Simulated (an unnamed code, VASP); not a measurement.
# GaAs: VASP beside the unnamed code

One calculation is typed for both programs; each brings its own data sets. How far apart do they land? The cell is generated by rule, not measured, and may not be a known phase. Of the first pair: The structure shown is the start of the unnamed-code relaxation below; VASP solves that cell, so the two are compared at the walk's first step.

Main program and level: unnamed code; plane waves, with VASP 6.6.1 beside it; r2SCAN.

### Step 1. The starting structure

Symmetry: R3m, No. 160, trigonal system. The conventional cell has a = 4.052 Å, b = 4.052 Å, c = 9.983 Å, α = 90.00°, β = 90.00°, γ = 120.00°. Nearest to Ga lie 4 As at 2.48 to 2.50 Å. Nearest to As lie 4 Ga at 2.48 to 2.50 Å. Farther neighbours are not listed.

### Step 2. The unnamed code: relaxation, r2SCAN

The unnamed code runs on its default PAW (the set named soft_2) files.

The two programs are compared at the cell with which this relaxation starts, whose forces are those of its first step.

File input.yaml:

```yaml
crystal:
  lattice:
    - [4.052, 0.0, 0.0]
    - [-2.026, 3.5091349361, 0.0]
    - [0.0, 0.0, 9.9830639376]
  atoms:
    - { symbol: Ga, position: [0.0, 0.0, 0.0] }
    - { symbol: As, position: [0.0, 0.0, 0.25] }
    - { symbol: Ga, position: [0.3333333333, 0.6666666667, 0.3333333333] }
    - { symbol: As, position: [0.3333333333, 0.6666666667, 0.5833333333] }
    - { symbol: Ga, position: [0.6666666667, 0.3333333333, 0.6666666667] }
    - { symbol: As, position: [0.6666666667, 0.3333333333, 0.9166666667] }
kpoints:
  mp_grid: { grid: [6, 6, 4] }
scf:
  occupations: { method: fixed }
  max_iter: 120
hamiltonian:
  xc: r2scan
output: {}
relax:
  f_tol: 0.01
  max_steps: 40
  cell: { fix: [a, b, angles] }
```

Launch:

```bash
dft run input.yaml --threads 4 --pin off --max-ram 10240MiB --backend cpu --events-out ev --progress --plain --runs-dir out
```

Numbers of over 12 decimals in the logs are rounded to 6 here.

Output:

```text
Engine: dft, x86_64-unknown-linux-gnu
Pseudopotentials: kind: paw
Pseudopotential: Ga, paw, valence charge 13, recommended cutoff 500 eV (meta_gga), Ga.paw
Pseudopotential: As, paw, valence charge 15, recommended cutoff 500 eV (meta_gga), As.paw
Functional definition: r2SCAN
  parameter k0 = 0.174
  parameter k1 = 0.065
  parameter a1 = 4.9479
  exchange = r2scan_x(k0 = k0, k1 = k1, a1 = a1)
  correlation = r2scan_c
Crystal: 6 atoms, lattice volume = 141.949 Å³
Basis set: ecut = 500 eV, 3631 PW (Γ), exchange–correlation on 120×120×300 points (64 copies of the dense FFT grid, shifted against one another)
Bands: 51, of which v1, the nominal top of the filled ones, is band 42 counted from 1 (41 counted from 0)
Symmetry: 18 space group operations
Space group: R3m (ITA 160), of the structure as read, at distance tolerance 5.2e-5 Å
k-points: 24 of 144 (time reversal used)
Non-local potential: Ga, projectors of the file, l = 0: 2, l = 1: 2, l = 2: 3, l = 3: 1
Non-local potential: As, projectors of the file, l = 0: 2, l = 1: 2, l = 2: 3, l = 3: 1
PAW form: soft (Blöchl's): semilocal exchange-correlation on the pseudo side does not see the compensation charge
PAW frozen core: Ga, regenerated for the run's functional (the file was generated under x = pbe(κ = 0.804, μ = 0.219515), c = pbe(β = 0.066725))
PAW frozen core: As, regenerated for the run's functional (the file was generated under x = pbe(κ = 0.804, μ = 0.219515), c = pbe(β = 0.066725))
PAW one-centre angular grid: Ga, 590 points (default); XC on 160 Gauss nodes
PAW one-centre angular grid: As, 590 points (default); XC on 160 Gauss nodes
Initial density: superposition of atomic densities (neutral atoms: chi_scale 0, normalization atom), corrected by the library's trained network
Initial wavefunctions: pseudopotential atomic-orbital guess
Functional: x = r2scan, c = r2scan; τ floored in thin density (d = 2e-4 eV/Å³)
SCF iter   1: F=—  HF=-25967.174660 eV  |F-HF|=—  |Δ(HF+E_count)|=         —  Δρ=8.02e-3  dr2=3.37e-2  dr2_τ=1.12e-2  ethr=1.77e-3  ⟨swp⟩=4.9  Hψ=3746  notcnv=0  defer=151
preconditioner: auto → Resta (q_TF=auto, 2.500 Å⁻¹)  ε∞=3.2  [insulator: Δε(μ)=0.582 eV  Ē_g=15.292 eV  n_scr=36 (ndim 8)  ℏωp=22.9 eV  f_vac=0.103  ε∞_Penn≈3.2]
SCF iter   2: F=—  HF=-25967.195816 eV  |F-HF|=—  |Δ(HF+E_count)|=   2.12e-2  Δρ=2.04e-3  dr2=4.04e-3  dr2_τ=1.14e-4  ethr=4.01e-5  ⟨swp⟩=2.9  Hψ=2519  notcnv=0  defer=163
SCF iter   3: F=—  HF=-25967.195381 eV  |F-HF|=—  |Δ(HF+E_count)|=   4.35e-4  Δρ=1.78e-3  dr2=2.12e-3  dr2_τ=1.13e-5  ethr=4.81e-6  ⟨swp⟩=2.0  Hψ=1844  notcnv=0  defer=137
automatic band count: iteration 3 solves 50 bands in place of 51: the levels show a gap, and the empty bands left out lie too high to hold charge; the band table lists the bands solved (type scf.n_extra_bands for more)
SCF iter   4: F=—  HF=-25967.195747 eV  |F-HF|=—  |Δ(HF+E_count)|=   3.66e-4  Δρ=3.13e-4  dr2=1.25e-4  dr2_τ=1.98e-6  ethr=2.52e-6  ⟨swp⟩=3.0  Hψ=2204  notcnv=0  defer=137
SCF iter   5: F=—  HF=-25967.195707 eV  |F-HF|=—  |Δ(HF+E_count)|=   3.99e-5  Δρ=1.00e-4  dr2=1.53e-5  dr2_τ=2.73e-7  ethr=1.49e-7  ⟨swp⟩=2.0  Hψ=2149  notcnv=0  defer=75
SCF iter   6: F=—  HF=-25967.195724 eV  |F-HF|=—  |Δ(HF+E_count)|=   1.66e-5  Δρ=3.51e-5  dr2=3.33e-6  dr2_τ=3.42e-8  ethr=1.82e-8  ⟨swp⟩=2.0  Hψ=1787  notcnv=0  defer=59
SCF iter   7: F=—  HF=-25967.195725 eV  |F-HF|=—  |Δ(HF+E_count)|=   8.52e-7  Δρ=9.79e-6  dr2=2.43e-7  dr2_τ=1.44e-9  ethr=3.97e-9  ⟨swp⟩=2.0  Hψ=1429  notcnv=0  defer=59
SCF iter   8: F=-25967.195725 eV  HF=-25967.195725 eV  |F-HF|=4.22e-10  |Δ(HF+E_count)|=   1.56e-8  Δρ=1.20e-6  dr2=3.39e-9  dr2_τ=2.38e-11  ethr=1.19e-10  ⟨swp⟩=4.0  Hψ=4304  notcnv=0
SCF 1 converged in 8 iterations: F = -25967.195725 eV  dr2 = 3.39e-9
  greatest PAW one-centre occupation: 0.999 electrons in one spin orbital (limit 2), on the As atom at site 5 (counted from 0), in its partial waves of l = 2
relax step   1: F+E_penalty+E_count = -25967.19572478 eV  Δ(F+E_penalty+E_count) = +0.000e0 eV  max|allowed force component| = 3.227e-2 eV/Å  Δτ_max = 0.0000 Å  P = -2.600 GPa  Ω = 141.949 Å³  fix = [a, b, alpha, beta, gamma]  reactions: a -2.293, b -2.293 GPa  (8 SCF iters, dr2 threshold 1.00e-7 eV, accepted)
[...]
relax step   2: F+E_penalty+E_count = -25967.22544939 eV  Δ(F+E_penalty+E_count) = -2.972e-2 eV  max|allowed force component| = 9.023e-2 eV/Å  Δτ_max = 0.0141 Å  P = -0.903 GPa  Ω = 138.238 Å³  energy of the carried Pulay correction = +8.794e-4 eV  fix = [a, b, alpha, beta, gamma]  reactions: a -1.522, b -1.522 GPa  (7 SCF iters, dr2 threshold 6.00e-7 eV, accepted)
[...]
relax step   3: F+E_penalty+E_count = -25967.22767283 eV  Δ(F+E_penalty+E_count) = -2.223e-3 eV  max|allowed force component| = 2.572e-2 eV/Å  Δτ_max = 0.0056 Å  P = -1.190 GPa  Ω = 138.841 Å³  energy of the carried Pulay correction = +7.350e-4 eV  fix = [a, b, alpha, beta, gamma]  reactions: a -1.738, b -1.738 GPa  (5 SCF iters, dr2 threshold 5.09e-7 eV, accepted)
[...]
relax step   4: F+E_penalty+E_count = -25967.22778485 eV  Δ(F+E_penalty+E_count) = -1.120e-4 eV  max|allowed force component| = 5.999e-4 eV/Å  Δτ_max = 0.0014 Å  P = -1.182 GPa  Ω = 138.831 Å³  energy of the carried Pulay correction = +7.374e-4 eV  fix = [a, b, alpha, beta, gamma]  reactions: a -1.769, b -1.769 GPa  (4 SCF iters, dr2 threshold 4.13e-8 eV, accepted)
[...]
relax step   5: F+E_penalty+E_count = -25967.22710434 eV  Δ(F+E_penalty+E_count) = +6.805e-4 eV  max|allowed force component| = 6.109e-4 eV/Å  Δτ_max = 0.0000 Å  P = -1.186 GPa  Ω = 138.831 Å³  fix = [a, b, alpha, beta, gamma]  reactions: a -1.772, b -1.772 GPa  stress off target by 1.50e-2 GPa on what of the cell is left free  SCF on the basis re-selected at this cell (its energy is not comparable with the rows above)  (7 SCF iters)
basis re-selected at this cell: Δ(F+E_penalty+E_count) = +6.805e-4 eV, ΔP = -0.004 GPa vs the last step (what re-selecting the basis moved, of the pressure what is left beyond the Pulay correction that the steps carried, after the strain that the cell walked since its last selection, with what the two solves' SCF thresholds leave and, on support functions, any second-order correction that the steps lacked; it is no measure of the basis error at this ecutwfc). The dense FFT grid was sized anew with the basis: this SCF ran on 30×30×72 points, the steps before it on 30×30×75, so part of this shift can come from that change (see relax.cell in the input reference). [rest of the remark cut]
SCF converged after 7 iterations
Free energy (F): -25967.227104 eV
Harris-Foulkes:  -25967.227104 eV  (|F-HF|=1.46e-11)
Internal energy: -25967.227104 eV  (E = F + TS)
E sigma→0 (E₀):  -25967.227104 eV
Fermi energy:    7.692389 eV
--- Per-component energies (eV) ---
  E_band       = -1016.457700
  E_kinetic    = 653.869603
  E_local      = -11862.267203  (includes V_loc(G=0)·N_el)
  E_nonlocal   = -728.511210
  E_hartree    = 5973.010692
  E_xc         = -408.799503
  E_vxc        = -430.318791  (∫ρ·V_xc dr)
  E_paw        = -11556.467771  (= ΣΔE_a)
  E_vpaw       = -617.754826  (= ΣTr[D̂ρ^β])
  E_aug_tail   = -0.000132  (compensation charges beyond the density's cutoff)
  E_vtau       = 22.503134  (kinetic-family band-sum trace: ∫τ·v_τ [+ j·A + Jᵃ·Aᵃ] dr)
  E_ewald      = -8031.730148
  E_core_change = -6.331433  (= ΣΔE_core)
  E_smearing   = -0.000000  (= −TS)
  E_closure    = -0.000000  (closes the sum)
  Σ components = -25967.227104   (vs F -25967.227104, Δ=0.00e0)
--- Forces (eV/Å), atoms counted from 1 ---
  atom   1  Ga    -0.00000000     0.00000000     0.00061076
  atom   2  As     0.00000000    -0.00000000    -0.00061096
  atom   3  Ga     0.00000000     0.00000000     0.00061076
  atom   4  As     0.00000000    -0.00000000    -0.00061096
  atom   5  Ga     0.00000000     0.00000000     0.00061076
  atom   6  As    -0.00000000    -0.00000000    -0.00061096
  max |Σ_I F_I| component: 5.90e-7 eV/Å
--- Stress (GPa, compression-positive) ---
       -1.771591       0.000000      -0.000000
        0.000000      -1.771591      -0.000000
       -0.000000      -0.000000      -0.015000
  P = ⅓ Tr σ = -1.1861 GPa (-11.861 kbar)
--- Relaxed structure (4 steps of the walk, 4 accepted, 1 SCFs on fresh bases) ---
  F+E_penalty+E_count = -25967.22710434 eV   max|allowed force component| = 6.109e-4 eV/Å   (the final SCF, on the basis selected at the relaxed cell)
  cell:  # Å, volume = 138.8308 Å³
    - [4.052000, 0, 0]
    - [-2.026000, 3.509135, 0]
    - [0, 0, 9.763741]
  atoms:
    - { symbol: Ga, position: [-1.304368743322052e-19, 0, -0.000715298] }
    - { symbol: As, position: [1.3043687433220522e-19, 0, 0.250715] }
    - { symbol: Ga, position: [0.333333, 0.666667, 0.332618] }
    - { symbol: As, position: [0.333333, 0.666667, 0.584049] }
    - { symbol: Ga, position: [0.666667, 0.333333, 0.665951] }
    - { symbol: As, position: [0.666667, 0.333333, 0.917382] }
```

Wall time 9.7 s (4 threads of AMD EPYC 9R45 (Zen 5), shared host); peak memory 0.83 GiB.

### Step 3. VASP: single point, r2SCAN, start cell, pair 1

The same cell, functional and mesh now go to VASP, with its own data sets.

Lines of VASP's logs that name or quote its potential files are left out.

File INCAR:

```
SYSTEM = GaAs
PREC = Accurate
ENCUT = 440
EDIFF = 1E-06
NELM = 120
ISMEAR = 0
SIGMA = 0.01
LREAL = .FALSE.
ALGO = Normal
METAGGA = R2SCAN
LASPH = .TRUE.
NBANDS = 33
LORBIT = 11
LWAVE = .FALSE.
LCHARG = .FALSE.
ISIF = 2
GGA_COMPAT = .FALSE.
EFERMI = MIDGAP
LMIXTAU = .TRUE.
KPAR = 2
```

File POSCAR:

```
GaAs
1.0
    4.0520000000      0.0000000000      0.0000000000
   -2.0260000000      3.5091350000      0.0000000000
    0.0000000000      0.0000000000      9.9830640000
Ga As
3 3
Direct
    0.0000000000      0.0000000000      0.0000000000
    0.3333332858      0.6666665717      0.3333333333
    0.6666667142      0.3333334283      0.6666666667
    0.0000000000      0.0000000000      0.2500000000
    0.3333332858      0.6666665717      0.5833333333
    0.6666667142      0.3333334283      0.9166666667
```

File KPOINTS:

```
Automatic mesh
0
Gamma
6 6 4
0 0 0
```

The projector-augmented-wave data sets are Ga_d and As (PBE family, release 64).

Launch:

```bash
mpirun -np 2 vasp_std
```

Output:

```text
[banner, memory and clock lines left out]
running    2 mpi-ranks, on    1 nodes
 distrk:  each k-point on    1 cores,    2 groups
 distr:  one band on    1 cores,    1 groups

 POSCAR found type information on POSCAR GaAs
 POSCAR found :  2 types and       6 ions
|                                                                             |
|               ----> ADVICE to this user running VASP <----                  |
|                                                                             |
|     You enforced a specific xc type in the INCAR file but a different       |
|     [... a line on the potential file left out ...]
|     I HOPE YOU KNOW WHAT YOU ARE DOING!                                     |
|                                                                             |

 LDA part: xc-table for (None), standard interpolation
 POSCAR, INCAR and KPOINTS ok, starting setup
 FFT: planning ... GRIDC
 FFT: planning ... GRID_SOFT
 FFT: planning ... GRID
 WAVECAR not read
 entering main loop
       N       E                     dE             d eps       ncg     rms          rms(c)
DAV:   1     0.330313685524E+03    0.33031E+03   -0.24060E+04  1649   0.211E+03
DAV:   2    -0.344027764925E+02   -0.36472E+03   -0.35695E+03  1697   0.492E+02
DAV:   3    -0.851968028060E+02   -0.50794E+02   -0.49647E+02  1874   0.146E+02
DAV:   4    -0.873400442502E+02   -0.21432E+01   -0.21369E+01  1955   0.315E+01
DAV:   5    -0.873844012643E+02   -0.44357E-01   -0.44299E-01  1921   0.434E+00    0.528E+00
DAV:   6    -0.850138237853E+02    0.23706E+01   -0.16049E+00  2180   0.169E+01    0.304E+00
DAV:   7    -0.800457005963E+02    0.49681E+01   -0.93239E-01  1651   0.538E+00    0.142E+00
DAV:   8    -0.813687168214E+02   -0.13230E+01   -0.10924E+00  1746   0.513E+00    0.643E-01
DAV:   9    -0.810701505165E+02    0.29857E+00   -0.10374E-01  1745   0.276E+00    0.412E-01
DAV:  10    -0.810693987623E+02    0.75175E-03   -0.50056E-02  1668   0.154E+00    0.286E-01
DAV:  11    -0.810642950992E+02    0.51037E-02   -0.14399E-01  1628   0.255E+00    0.923E-02
DAV:  12    -0.810846493106E+02   -0.20354E-01   -0.12210E-02  1872   0.874E-01    0.122E-01
DAV:  13    -0.809946910798E+02    0.89958E-01   -0.34761E-02  1677   0.102E+00    0.203E-01
DAV:  14    -0.810852872310E+02   -0.90596E-01   -0.79116E-02  1617   0.177E+00    0.767E-02
[...]
DAV:  18    -0.810899246541E+02   -0.52097E-05   -0.70065E-05  1868   0.523E-02    0.333E-02
DAV:  19    -0.810899538660E+02   -0.29212E-04   -0.12534E-05  1694   0.263E-02    0.253E-02
DAV:  20    -0.810899966649E+02   -0.42799E-04   -0.71589E-05  1659   0.517E-02    0.447E-03
DAV:  21    -0.810900361362E+02   -0.39471E-04   -0.20484E-05  1790   0.294E-02    0.449E-03
DAV:  22    -0.810900343315E+02    0.18047E-05   -0.26958E-06  1401   0.105E-02    0.829E-04
DAV:  23    -0.810900382053E+02   -0.38738E-05   -0.77714E-07  1069   0.615E-03    0.179E-03
DAV:  24    -0.810900362692E+02    0.19361E-05   -0.14912E-07   865   0.259E-03    0.170E-04
DAV:  25    -0.810900367250E+02   -0.45574E-06   -0.39212E-08   834   0.143E-03
   1 F= -.81090037E+02 E0= -.81090037E+02  d E =0.000000E+00
```

(Part 1 of 2 ends here.)

[Lines on the potential files, build, host, timing and source positions are cut from VASP's logs without a mark.]

[Logs are printed without paths, hosts, clocks, repeated set-up lines and the standing remarks that a program may print on its own settings, such as how far it seeks lower states.]

[Hosts, paths, dates, database ids (printed as entryN), source tags and the programs' standing remarks are cut or masked in the printed files.]

[VASP runs that did not converge can be left out without a line of their own.]
